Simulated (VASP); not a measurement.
All values below come from HSE06 screened hybrid, VASP's PBE PAW potentials (set 64) (plane waves; VASP 6.6.1).

A VASP calculation is set up with these files.

**POSCAR**
```
Ga32P31
11.0671090
  1.0000000189   0.0000000000   0.0000000000
  0.0000000000   1.0000000189   0.0000000000
  0.0000000000   0.0000000000   1.0000000189
Ga P
32 31
Cartesian
  0.5006570236   0.9980361222   0.0034937979
  0.7528073662   0.2452501660   0.9955108025
  0.7489973338   0.0056812247   0.2529445566
  0.0011239268   0.9988772873   0.0025556983
  0.2488104051   0.2498844964   0.0016612157
  0.4976690597   0.5042217411   0.9957616880
  0.7499212410   0.7514364019   0.0030179250
  0.2563630955   0.0040032488   0.2531004582
  0.5296547905   0.2870393108   0.2461689460
  0.7215454357   0.4625039343   0.2484958363
  0.5013266006   0.0065894307   0.4971615793
  0.7204659514   0.2881418189   0.5013361430
  0.7495429407   0.9986567237   0.7463214624
  0.0014809428   0.4992288678   0.0025675512
  0.2496047399   0.7497807312   0.0024353360
  0.9965405151   0.2481773604   0.2522159137
  0.2528966792   0.5004752962   0.2525233025
  0.5017740962   0.7434817094   0.2525810831
  0.9935823248   0.0036287275   0.4965133811
  0.2532485943   0.2483491517   0.4979322757
  0.5284666271   0.4644568099   0.5034036813
  0.7492745140   0.7438115570   0.4976523623
  0.2490926935   0.9994204182   0.7479823605
  0.4978435629   0.2453196537   0.7541476686
  0.7523733563   0.5045571515   0.7546568589
  0.9942177899   0.7461931982   0.2535832068
  0.9963723425   0.5011381517   0.4983171701
  0.2561051986   0.7465500667   0.4963212677
  0.0005535009   0.2497769275   0.7475845927
  0.2490539964   0.4997598467   0.7478143261
  0.5002787834   0.7523722060   0.7470103786
  0.0011069211   0.7502989820   0.7480285793
  0.6253233704   0.1271270312   0.1235720759
  0.8767749201   0.3692042995   0.1202078165
  0.8625691367   0.1379376677   0.3808916259
  0.1256399458   0.1241201277   0.1283575186
  0.3726210504   0.3803084267   0.1199465657
  0.6255514937   0.6220515126   0.1237189716
  0.8736754139   0.8774938964   0.1291167646
  0.3874557309   0.1382247738   0.3689496888
  0.8632640526   0.6122455757   0.3696054029
  0.6253333650   0.1282685130   0.6255154756
  0.8757930897   0.3805378208   0.6299824475
  0.8779488812   0.1206601798   0.8712039787
  0.1244303081   0.6253021794   0.1288489104
  0.3766484595   0.8718783098   0.1290841454
  0.1245654091   0.3743705789   0.3754161930
  0.3871855612   0.6118362158   0.3807330323
  0.6251687459   0.8747561077   0.3752873969
  0.1241948308   0.1239419929   0.6214464791
  0.3732705566   0.3693515253   0.6298652022
  0.6249692931   0.6230341158   0.6269517961
  0.8736799557   0.8720378484   0.6213029557
  0.3725138820   0.1209203880   0.8787763611
  0.6251173115   0.3746858037   0.8751340656
  0.8782124136   0.6285160260   0.8790929354
  0.1251510231   0.8753000098   0.3746840757
  0.1258873686   0.6257244102   0.6214977452
  0.3763583796   0.8781562375   0.6207831050
  0.1247946974   0.3746318046   0.8745496805
  0.3727662833   0.6285436420   0.8712009392
  0.6252406980   0.8752362541   0.8749086427
  0.1253716149   0.8745436011   0.8754321596
```

### INCAR
```
AEXX = 0.25
ALGO = Normal
EDIFF = 1E-5
ENCUT = 400
GGA = PE
HFSCREEN = 0.2
ISIF = 0
ISMEAR = 0
ISPIN = 2
ISYM = 0
LASPH = .True.
LCHARG = .False.
LHFCALC = .True.
LMAXMIX = 4
LORBIT = 10
LREAL = Auto
LWAVE = .False.
MAGMOM = 63*0.0159
NELECT = 253.0
NELM = 50
NELMIN = 4
NUPDOWN = 1
PREC = Normal
PRECFOCK = Fast
SIGMA = 0.05
SYSTEM = Ga32P31
```

File KPOINTS:
```
Automatic mesh
0
Gamma
1 1 1
```

POTCAR, in this order: Ga P (PBE.64 set). Program: vasp_gam. Read from the step before: WAVECAR.

What VASP printed:

### OUTCAR
```
 ion  position               nearest neighbor table
   1  0.501  0.998  0.003-  33 2.39  46 2.40  54 2.40  62 2.40
   2  0.753  0.245  0.996-  34 2.38  33 2.39  44 2.39  55 2.41
   3  0.749  0.006  0.253-  35 2.39  33 2.39  39 2.41  49 2.41
   4  0.001  0.999  0.003-  39 2.40  36 2.40  63 2.40  44 2.41
   5  0.249  0.250  0.002-  37 2.38  54 2.40  36 2.40  60 2.40
   6  0.498  0.504  0.996-  37 2.38  61 2.39  38 2.39  55 2.41
   7  0.750  0.751  0.003-  38 2.39  56 2.40  39 2.40  62 2.41
   8  0.256  0.004  0.253-  36 2.40  46 2.41  57 2.44  40 2.44
   9  0.530  0.287  0.246-  37 2.46  33 2.47  40 2.65  10 2.88
  10  0.722  0.463  0.248-  34 2.46  38 2.48  41 2.65   9 2.88
  11  0.501  0.007  0.497-  42 2.39  40 2.39  59 2.41  49 2.41
  12  0.720  0.288  0.501-  43 2.46  42 2.48  35 2.65  21 2.88
  13  0.750  0.999  0.746-  42 2.39  44 2.40  53 2.40  62 2.40
  14  0.001  0.499  0.003-  34 2.38  45 2.40  60 2.40  56 2.40
  15  0.250  0.750  0.002-  46 2.40  61 2.40  63 2.40  45 2.40
  16  0.997  0.248  0.252-  34 2.38  35 2.39  36 2.41  47 2.41
  17  0.253  0.500  0.253-  37 2.38  48 2.40  45 2.41  47 2.41
  18  0.502  0.743  0.253-  38 2.39  48 2.40  46 2.41  49 2.41
  19  0.994  0.004  0.497-  50 2.40  53 2.41  35 2.44  57 2.44
  20  0.253  0.248  0.498-  51 2.39  40 2.39  50 2.41  47 2.41
  21  0.528  0.464  0.503-  51 2.45  52 2.47  48 2.64  12 2.88
  22  0.749  0.744  0.498-  41 2.39  52 2.39  53 2.40  49 2.41
  23  0.249  0.999  0.748-  59 2.40  54 2.40  50 2.40  63 2.40
  24  0.498  0.245  0.754-  51 2.38  42 2.39  54 2.39  55 2.41
  25  0.752  0.505  0.755-  43 2.38  52 2.39  56 2.39  55 2.41
  26  0.994  0.746  0.254-  45 2.40  39 2.41  57 2.44  41 2.44
  27  0.996  0.501  0.498-  43 2.38  41 2.39  58 2.41  47 2.41
  28  0.256  0.747  0.496-  58 2.41  59 2.41  57 2.44  48 2.44
  29  0.001  0.250  0.748-  43 2.39  44 2.40  50 2.40  60 2.40
  30  0.249  0.500  0.748-  51 2.38  58 2.40  61 2.40  60 2.40
  31  0.500  0.752  0.747-  52 2.39  61 2.40  62 2.40  59 2.40
  32  0.001  0.750  0.748-  58 2.40  63 2.40  56 2.40  53 2.40
  33  0.625  0.127  0.124-   2 2.39   1 2.39   3 2.39   9 2.47
  34  0.877  0.369  0.120-   2 2.38  14 2.38  16 2.38  10 2.46
  35  0.863  0.138  0.381-  16 2.39   3 2.39  19 2.44  12 2.65
  36  0.126  0.124  0.128-   4 2.40   5 2.40   8 2.40  16 2.41
  37  0.373  0.380  0.120-   5 2.38  17 2.38   6 2.38   9 2.46
  38  0.626  0.622  0.124-   6 2.39  18 2.39   7 2.39  10 2.48
  39  0.874  0.877  0.129-   4 2.40   7 2.40  26 2.41   3 2.41
...
```

OSZICAR:
```
       N       E                     dE             d eps       ncg     rms          rms(c)
DAV:   1    -0.324139473932E+03   -0.32414E+03   -0.16965E+01   636   0.108E+01    0.105E+01
DAV:   2    -0.324272770407E+03   -0.13330E+00   -0.57644E-01   702   0.126E+00    0.692E+00
DAV:   3    -0.324242014213E+03    0.30756E-01   -0.35329E-02   720   0.328E-01    0.402E+00
DAV:   4    -0.324227548737E+03    0.14465E-01   -0.10466E-02   717   0.185E-01    0.225E+00
DAV:   5    -0.324222541441E+03    0.50073E-02   -0.32008E-03   717   0.986E-02    0.125E+00
DAV:   6    -0.324220775202E+03    0.17662E-02   -0.79233E-04   726   0.513E-02    0.690E-01
DAV:   7    -0.324220158791E+03    0.61641E-03   -0.26585E-04   717   0.310E-02    0.375E-01
DAV:   8    -0.324219955374E+03    0.20342E-03   -0.10073E-04   729   0.193E-02    0.200E-01
DAV:   9    -0.324219891585E+03    0.63789E-04   -0.33431E-05   558   0.115E-02    0.108E-01
DAV:  10    -0.324219873200E+03    0.18385E-04   -0.13777E-05   387   0.782E-03    0.556E-02
DAV:  11    -0.324219869060E+03    0.41395E-05   -0.54633E-06   339   0.468E-03
   1 F= -.32421987E+03 E0= -.32421987E+03  d E =-.105737E-10  mag=     1.0000
```

**OUTCAR**
```
------------------------ aborting loop because EDIFF is reached ----------------------------------------
  volume of cell :     1355.51
      direct lattice vectors                 reciprocal lattice vectors
    11.067109209  0.000000000  0.000000000     0.090357832  0.000000000  0.000000000
     0.000000000 11.067109209  0.000000000     0.000000000  0.090357832  0.000000000
     0.000000000  0.000000000 11.067109209     0.000000000  0.000000000  0.090357832
  FREE ENERGIE OF THE ION-ELECTRON SYSTEM (eV)
  ---------------------------------------------------
  free  energy   TOTEN  =      -324.2198690604 eV

  energy  without entropy=     -324.2198690604  energy(sigma->0) =     -324.21986906

  exchange ACFDT corr.  =         0.00000000  see jH, gK, PRB 81, 115126

 total charge

# of ion       s       p       d       tot
------------------------------------------
    1        1.087   1.278   0.169   2.534
    2        1.082   1.298   0.173   2.553
    3        1.079   1.279   0.170   2.529
    4        1.080   1.278   0.168   2.526
    5        1.083   1.285   0.171   2.538
    6        1.082   1.297   0.173   2.551
    7        1.087   1.274   0.169   2.530
    8        1.082   1.232   0.160   2.474
    9        1.179   0.957   0.107   2.243
   10        1.174   0.955   0.107   2.237
   11        1.079   1.278   0.170   2.528
   12        1.171   0.957   0.108   2.236
   13        1.087   1.275   0.169   2.530
   14        1.083   1.284   0.171   2.538
   15        1.080   1.277   0.167   2.524
   16        1.080   1.284   0.170   2.534
   17        1.080   1.282   0.170   2.532
   18        1.079   1.277   0.169   2.526
   19        1.082   1.233   0.159   2.474
   20        1.080   1.282   0.170   2.532
   21        1.172   0.966   0.108   2.246
   22        1.079   1.281   0.170   2.530
   23        1.080   1.277   0.167   2.524
   24        1.082   1.298   0.173   2.552
   25        1.082   1.299   0.173   2.554
   26        1.082   1.235   0.160   2.477
   27        1.080   1.282   0.170   2.532
   28        1.082   1.230   0.159   2.472
   29        1.083   1.282   0.170   2.535
   30        1.083   1.283   0.170   2.536
   31        1.087   1.278   0.169   2.534
   32        1.080   1.277   0.167   2.524
   33        1.016   1.526   0.000   2.543
   34        1.011   1.540   0.000   2.552
   35        1.024   1.488   0.000   2.512
   36        1.011   1.536   0.000   2.546
   37        1.012   1.540   0.000   2.551
   38        1.016   1.525   0.000   2.541
   39        1.010   1.535   0.000   2.545
   40        1.022   1.489   0.000   2.511
   41        1.023   1.489   0.000   2.513
   42        1.016   1.526   0.000   2.541
   43        1.011   1.540   0.000   2.551
   44        1.009   1.541   0.000   2.549
   45        1.011   1.535   0.000   2.546
   46        1.010   1.534   0.000   2.545
   47        1.008   1.533   0.000   2.541
   48        1.021   1.489   0.000   2.511
   49        1.008   1.533   0.000   2.542
   50        1.011   1.535   0.000   2.546
   51        1.011   1.540   0.000   2.552
   52        1.016   1.527   0.000   2.543
   53        1.010   1.535   0.000   2.545
   54        1.009   1.540   0.000   2.549
   55        1.008   1.533   0.000   2.541
   56        1.009   1.540   0.000   2.549
   57        1.019   1.504   0.000   2.522
   58        1.011   1.535   0.000   2.546
   59        1.010   1.535   0.000   2.545
   60        1.015   1.535   0.000   2.549
   61        1.009   1.541   0.000   2.550
   62        1.015   1.530   0.000   2.545
   63        1.009   1.539   0.000   2.548
--------------------------------------------------
tot         66.388  86.917   5.148 158.453

 magnetization (x)

# of ion       s       p       d       tot
------------------------------------------
    1        0.004   0.001   0.001   0.005
    2       -0.001  -0.001   0.001   0.000
    3       -0.001   0.000   0.001   0.001
    4       -0.000  -0.000   0.000  -0.000
    5       -0.001   0.004   0.002   0.005
    6       -0.000  -0.001   0.001  -0.000
    7        0.004  -0.001   0.000   0.004
    8       -0.000   0.005   0.001   0.006
    9        0.072   0.018   0.001   0.091
   10        0.068   0.021   0.002   0.091
   11       -0.001  -0.000   0.001  -0.000
   12        0.061   0.020   0.002   0.083
   13        0.004  -0.001   0.000   0.004
   14       -0.001   0.003   0.001   0.003
   15       -0.000  -0.000   0.000  -0.000
   16       -0.001  -0.001   0.000  -0.001
   17       -0.001  -0.001   0.001  -0.001
   18       -0.001  -0.000   0.001  -0.000
   19       -0.000   0.007   0.001   0.008
   20       -0.001  -0.001   0.001  -0.001
   21        0.065   0.018   0.001   0.085
   22       -0.001   0.000   0.001   0.001
...
```
(Selected blocks of OUTCAR.)

The cell is charged, with a uniform compensating background. The supercell is sampled at Γ alone, which is coarse: total energies, pressure and levels can be off, energies of defects by several tenths of an eV.

The cell is a supercell with a defect, built from GaP (zinc blende): vac_P, charge -2. The cell's shape comes from a PBE relaxation.
